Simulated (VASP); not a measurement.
Here is the system:

```
CELL_PARAMETERS angstrom
      1.68810    -5.34480     0.00000
      1.68810     5.34480     0.00000
      0.00000     0.00000     4.46760
ATOMIC_POSITIONS crystal
  P  0.13257 0.93852 0.91940
  P  0.39830 0.60170 0.41940
  P  0.60170 0.39830 0.58060
  P  0.89830 0.10170 0.08060
```

These are PBE GGA, VASP's PBE PAW potentials (set 64) (plane waves; VASP) values and carry that method's errors. Numerical set-up: 400 eV cut-off, 5×5×4 Γ-centred mesh, Gaussian smearing of 0.050 eV, potentials P.

Problem. The ions are relaxed. Give the cell that the relaxation ends in.

Solution. 
```
CELL_PARAMETERS angstrom
      1.68810    -5.34480     0.00000
      1.68810     5.34480     0.00000
      0.00000     0.00000     4.46760
ATOMIC_POSITIONS crystal
  P  0.10649 0.91107 0.91575
  P  0.40894 0.60908 0.41584
  P  0.60726 0.41030 0.58420
  P  0.90818 0.10977 0.08420
```
Space group Cmce (64), at a tolerance of 0.03 Å.

Problem. How much energy does the relaxation gain?

Solution. The energy (σ→0) changes by -22.2 meV/atom, in 12 ionic steps.

The compound is P in the black structure. This run relaxes the ions in a fixed cell.
